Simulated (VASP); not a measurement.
# YbAg3 (Pm-3m) in VASP: notebook, part 2 of 3

VASP 6.6.1.

### Step 3. Single point, PBEsol (volume scaled by 0.980)

The input, INCAR:

```
PREC = Accurate
ENCUT = 520
EDIFF = 1E-6
ISMEAR = 0
SIGMA = 0.05
LREAL = F
LASPH = T
NELM = 100
ALGO = Normal
ISIF = 2
LWAVE = F
LCHARG = F
GGA = PS
NBANDS = 36
```

The input, KPOINTS:

```
Automatic mesh
0
Gamma
  8 8 8
```

The input, POSCAR:

```
YbAg3
1.0
    4.2584146855      0.0000000000      0.0000000000
    0.0000000000      4.2584146855      0.0000000000
    0.0000000000      0.0000000000      4.2584146855
Yb Ag
1 3
Direct
    0.0000000000      0.0000000000      0.0000000000
    0.0000000000      0.5000000000      0.5000000000
    0.5000000000      0.5000000000      0.0000000000
    0.5000000000      0.0000000000      0.5000000000
```

Potentials or basis: VASP PAW PBE potentials, release 64 (Yb, Ag).

The run is started by

```
$ cat potpaw_PBE.64/Yb/POTCAR potpaw_PBE.64/Ag/POTCAR > POTCAR
$ mpirun -np 1 vasp_std > vasp.out
```

OUTCAR:

```text
PREC = Accurate
   ENCUT = 520
   EDIFF = 1E-6
   ISMEAR = 0
   LREAL = F
   LASPH = T
   NELM = 100
   ISIF = 2
   GGA = PS

 ion  position               nearest neighbor table
   1  0.000  0.000  0.000-   2 3.01   3 3.01   4 3.01   2 3.01   4 3.01   2 3.01   3 3.01   2 3.01
                             3 3.01   4 3.01   4 3.01   3 3.01
   2  0.000  0.500  0.500-   1 3.01   3 3.01   4 3.01   1 3.01   3 3.01   1 3.01   4 3.01   1 3.01
                             3 3.01   4 3.01   3 3.01   4 3.01
   3  0.500  0.500  0.000-   1 3.01   2 3.01   4 3.01   2 3.01   4 3.01   1 3.01   4 3.01   4 3.01
                             1 3.01   2 3.01   2 3.01   1 3.01
   4  0.500  0.000  0.500-   1 3.01   2 3.01   3 3.01   1 3.01   3 3.01   2 3.01   3 3.01   3 3.01
                             1 3.01   2 3.01   1 3.01   2 3.01

  LATTYP: Found a simple cubic cell.
 ALAT       =     4.2584146855

  Lattice vectors:

 A1 = (   4.2584146855,   0.0000000000,   0.0000000000)
 A2 = (   0.0000000000,   4.2584146855,   0.0000000000)
 A3 = (   0.0000000000,   0.0000000000,   4.2584146855)

Analysis of symmetry for initial positions (statically):
=====================================================================
 Subroutine PRICEL returns:
 Original cell was already a primitive cell.

 Routine SETGRP: Setting up the symmetry group for a
 simple cubic supercell.

 Subroutine GETGRP returns: Found 48 space group operations
 (whereof 48 operations were pure point group operations)
 out of a pool of 48 trial point group operations.

The static configuration has the point symmetry O_h .

Analysis of symmetry for dynamics (positions and initial velocities):
=====================================================================
 Subroutine PRICEL returns:
 Original cell was already a primitive cell.

 Routine SETGRP: Setting up the symmetry group for a
 simple cubic supercell.

 Subroutine GETGRP returns: Found 48 space group operations
 (whereof 48 operations were pure point group operations)
 out of a pool of 48 trial point group operations.

The dynamic configuration has the point symmetry O_h .

 Subroutine INISYM returns: Found 48 space group operations
 (whereof 48 operations are pure point group operations),
 and found     1 'primitive' translations

----------------------------------------------------------------------------------------

                                     Primitive cell

  volume of cell :      77.2225

  direct lattice vectors                    reciprocal lattice vectors
     4.258414686  0.000000000  0.000000000     0.234829173  0.000000000  0.000000000
     0.000000000  4.258414686  0.000000000     0.000000000  0.234829173  0.000000000
     0.000000000  0.000000000  4.258414686     0.000000000  0.000000000  0.234829173

  length of vectors
     4.258414686  4.258414686  4.258414686     0.234829173  0.234829173  0.234829173

  position of ions in fractional coordinates (direct lattice)
     0.000000000  0.000000000  0.000000000
     0.000000000  0.500000000  0.500000000
     0.500000000  0.500000000  0.000000000
     0.500000000  0.000000000  0.500000000

  ion indices of the primitive-cell ions
   primitive index   ion index
                 1           1
                 2           2
                 3           3
                 4           4

----------------------------------------------------------------------------------------

 KPOINTS: Automatic mesh

Automatic generation of k-mesh.
 Grid dimensions read from file:
 generate k-points for:    8    8    8

 Generating k-lattice:

  Cartesian coordinates                     Fractional coordinates (reciprocal lattice)
     0.029353647  0.000000000  0.000000000     0.125000000  0.000000000  0.000000000
     0.000000000  0.029353647  0.000000000     0.000000000  0.125000000  0.000000000
     0.000000000  0.000000000  0.029353647     0.000000000  0.000000000  0.125000000

  Length of vectors
     0.029353647  0.029353647  0.029353647

  Shift w.r.t. Gamma in fractional coordinates (k-lattice)
     0.000000000  0.000000000  0.000000000

 Subroutine IBZKPT returns following result:
 ===========================================

 Found     35 irreducible k-points:

 Following reciprocal coordinates:
            Coordinates               Weight
  0.000000  0.000000  0.000000      1.000000
  0.125000  0.000000  0.000000      6.000000
  0.250000  0.000000  0.000000      6.000000
  0.375000  0.000000  0.000000      6.000000
  0.500000  0.000000  0.000000      3.000000
  0.125000  0.125000  0.000000     12.000000
[... 16 lines left out ...]
  0.375000  0.375000  0.125000     24.000000
  0.500000  0.375000  0.125000     24.000000
 [... further k-points ...]
   k-points           NKPTS =     35   k-points in BZ     NKDIM =     35   number of bands    NBANDS=     36
   number of dos      NEDOS =    301   number of ions     NIONS =      4
   total plane-waves  NPLWV =  32768
   dimension x,y,z NGX =    32 NGY =   32 NGZ =   32
   dimension x,y,z NGXF=    64 NGYF=   64 NGZF=   64
   ions per type =               1   3
   NGX,Y,Z   is equivalent  to a cutoff of  12.49, 12.49, 12.49 a.u.
   NGXF,Y,Z  is equivalent  to a cutoff of  24.99, 24.99, 24.99 a.u.
 SYSTEM =  unknown system
   PREC   = accura    normal or accurate (medium, high low for compatibility)
   ISTART =      0    job   : 0-new  1-cont  2-samecut
   ICHARG =      2    charge: 1-file 2-atom 10-const
   ISPIN  =      1    spin polarized calculation?
   LNONCOLLINEAR =      F non collinear calculations
   LSORBIT =      F    spin-orbit coupling
   LASPH  =      T    aspherical Exc in radial PAW
   ENCUT  =  520.0 eV  38.22 Ry    6.18 a.u.   7.92  7.92  7.92*2*pi/ulx,y,z
   NELM   =    100;   NELMIN=  2; NELMDL= -5     # of ELM steps
   EDIFF  = 0.1E-05   stopping-criterion for ELM
   LREAL  =      F    real-space projection
   EDIFFG = 0.1E-04   stopping-criterion for IOM
   NSW    =      0    number of steps for IOM
   IBRION =     -1    ionic relax: 0-MD 1-quasi-New 2-CG
   NFREE  =      0    steps in history (QN), initial steepest desc. (CG)
   ISIF   =      2    stress and relaxation
   ISYM   =      2    0-nonsym 1-usesym 2-fastsym
   POTIM  = 0.5000    time-step for ionic-motion
   TEBEG  =    0.0;   TEEND  =   0.0 temperature during run
   PSTRESS=    0.0 pullay stress
   NELECT =      57.0000    total number of electrons
   NUPDOWN=      -1.0000    fix difference up-down
   EMIN   =  10.00;   EMAX   =-10.00  energy-range for DOS
   EFERMI =   0.00;   METHOD = LEGACY
   ISMEAR =     0;   SIGMA  =   0.05  broadening in eV -4-tet -1-fermi 0-gaus
   EFERMI_NEDOS =   21; number of points for ismear=-14 and -15
   IALGO  =     38    algorithm
   IMIX   =      4    mixing-type and parameters
     AMIX     =   0.40;   BMIX     =  1.00
     AMIX_MAG =   1.60;   BMIX_MAG =  1.00
  volume/ion in A,a.u.               =      19.31       130.28
  Fermi-wavevector in a.u.,A,eV,Ry     =   1.479512  2.795872 29.782552  2.188956
  Thomas-Fermi vector in A             =   2.593661
   LORBIT       =      0    0 simple, 1 ext, 2 COOP (PROOUT), +10 PAW based schemes
   GGA     = PS    functional components
   LHFCALC =     F    Hartree Fock is set to
   AEXX    =    0.0000 exact exchange contribution
   IVDW    =     0    specifies the selected vdW correction
   LEPSILON=     F    determine dielectric tensor
   LRPA    =     F    only Hartree local field effects (RPA)
 non-spin polarized calculation
 Gauss-broadening in eV      SIGMA  =   0.05
  energy-cutoff  :      520.00
  volume of cell :       77.22
 maximum number of plane-waves:      2103
 NGX is ok and might be reduce to    32
   NGX = 15   NGY = 15   NGZ = 15

 number of electron      57.0000009 magnetization

 Free energy of the ion-electron system (eV)
  ---------------------------------------------------
  ext. energy  EPLUGINS =         0.00000000
  ---------------------------------------------------
  free energy    TOTEN  =       -14.28515372 eV

  energy without entropy =      -14.27946382  energy(sigma->0) =      -14.28230877

 E-fermi :   6.5418     XC(G=0): -11.9809

 val. band max:        6.5208526885   @ k =   0.5000   0.3750   0.0000
 cond. band min:       6.5519612439   @ k =   0.3750   0.2500   0.1250
 fundamental gap:      0.0311085554
 Fermi energy:         6.5418190329

 k-point     1 :       0.0000    0.0000    0.0000
  band No.  band energies     occupation
      1     -44.8700      2.00000
      2     -17.2344      2.00000
      3     -17.2344      2.00000
      4     -17.2344      2.00000
      5      -0.9128      2.00000
      6       0.2704      2.00000
[... 925 lines left out ...]
     35      11.6706      0.00000
     36      14.2260      0.00000

 [... further k-points ...]
[... 5 lines left out ...]
  --------------------------------------------------------------------------------------
  -------------------------------------------------------------------------------------
  Total        0.6509029      0.6509029      0.6509029      0.0000000      0.0000000      0.0000000
  in kB       13.5046377     13.5046377     13.5046377      0.0000000      0.0000000      0.0000000
  external PRESSURE =      13.5046377 kB  Pullay stress =       0.0000000 kB

 VOLUME and BASIS-vectors are now :
 -----------------------------------------------------------------------------
  energy-cutoff  :      520.00
  volume of cell :       77.22
      direct lattice vectors                 reciprocal lattice vectors
     4.258414686  0.000000000  0.000000000     0.234829173  0.000000000  0.000000000
     0.000000000  4.258414686  0.000000000     0.000000000  0.234829173  0.000000000
     0.000000000  0.000000000  4.258414686     0.000000000  0.000000000  0.234829173

 POSITION                                       TOTAL-FORCE (eV/Angst)
 -----------------------------------------------------------------------------------
      0.00000      0.00000      0.00000         0.000000      0.000000      0.000000
      0.00000      2.12921      2.12921         0.000000      0.000000      0.000000
      2.12921      2.12921      0.00000         0.000000      0.000000      0.000000
      2.12921      0.00000      2.12921         0.000000      0.000000      0.000000
 -----------------------------------------------------------------------------------
    total drift:                                0.000000     -0.000000     -0.000000

  FREE ENERGIE OF THE ION-ELECTRON SYSTEM (eV)
  ---------------------------------------------------
  free  energy   TOTEN  =       -14.2851537158 eV

  energy  without entropy=      -14.2794638227  energy(sigma->0) =      -14.28230877
```

OSZICAR:

```text
N       E                     dE             d eps       ncg     rms          rms(c)
DAV:   1     0.424623500689E+03    0.42462E+03   -0.24224E+04  3928   0.997E+03
DAV:   2     0.335988182927E+02   -0.39102E+03   -0.37529E+03  3976   0.118E+03
DAV:   3    -0.110026507968E+02   -0.44601E+02   -0.43403E+02  3700   0.188E+02
DAV:   4    -0.157241196345E+02   -0.47215E+01   -0.46772E+01  4788   0.431E+01
[... 20 lines left out ...]
DAV:  25    -0.142851603602E+02    0.12118E-04   -0.48796E-06  3156   0.607E-02    0.254E-01
DAV:  26    -0.142851576692E+02    0.26910E-05   -0.41084E-06  2404   0.272E-02    0.127E-01
DAV:  27    -0.142851551468E+02    0.25224E-05   -0.12104E-06  1684   0.290E-02    0.581E-02
DAV:  28    -0.142851539411E+02    0.12057E-05   -0.18369E-06  2124   0.263E-02    0.270E-02
DAV:  29    -0.142851537158E+02    0.22527E-06   -0.99746E-07  1916   0.140E-02
   1 F= -.14285154E+02 E0= -.14282309E+02  d E =-.568989E-02
```

stdout:

```text
POSCAR found type information on POSCAR YbAg
 POSCAR found :  2 types and       4 ions
 scaLAPACK will be used
 -----------------------------------------------------------------------------
|                                                                             |
|                                                                             |
|     You enforced a specific xc type in the INCAR file but a different       |
|     I HOPE YOU KNOW WHAT YOU ARE DOING!                                     |
|                                                                             |
 -----------------------------------------------------------------------------

 LDA part: xc-table for (Slater+PW92), standard interpolation
 POSCAR, INCAR and KPOINTS ok, starting setup
 FFT: planning ... GRIDC
 FFT: planning ... GRID_SOFT
 FFT: planning ... GRID
 WAVECAR not read
 entering main loop
```

It took 2.6 min on 1 thread of Intel Xeon Platinum 8259CL at 2.50GHz (Skylake/Cascade Lake), shared host; peak memory 0.24 GiB.

Results:

- Free energy: -14.2852 eV
- Pressure: 1.4 GPa

Levels at points of the mesh, in eV from the Fermi level:
```csv
k point,band 24,band 25,band 26,band 27,band 28,band 29,band 30,band 31,band 32,band 33
"(0.00, 0.00, 0.00)",-0.23,-0.23,-0.23,-0.19,1.79,1.79,1.79,1.80,1.80,5.40
"(0.50, 0.00, 0.00)",-0.20,-0.17,-0.16,-0.15,-0.15,1.45,1.45,1.71,4.19,5.12
"(0.50, 0.50, 0.00)",-0.19,-0.19,-0.16,-0.16,-0.15,-0.15,-0.13,2.45,2.45,4.88
"(0.50, 0.50, 0.50)",-0.19,-0.19,-0.19,0.08,0.20,0.20,0.20,0.24,0.24,0.24
```

Caveat: the PAW data sets were made with another functional, which shifts forces and pressure a little; spin-orbit coupling is left out, which moves the levels of the heavy elements; without U or exact exchange the f levels are misplaced, which can shift volumes. Spin polarisation is off, so any magnetic state and its effect on volume and gap are missing.

(Part 2 of 3 ends here.)
